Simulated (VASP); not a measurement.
Method: PBEsol GGA, VASP's PBE PAW potentials (set 64) (plane waves; VASP). Each cell was relaxed at this level, without spin-orbit coupling.

### Question
Which of these comes out without a gap?
A) Al2CdS4, I-4 (82)
B) Sr, Fm-3m (225)
C) NaH, Fm-3m (225)
D) CaSe, Fm-3m (225)

### Answer
B, Sr, Fm-3m (225). The others have gaps of 2.86 eV (Al2CdS4, I-4 (82)), 1.88 eV (CaSe, Fm-3m (225)), 3.63 eV (NaH, Fm-3m (225)).
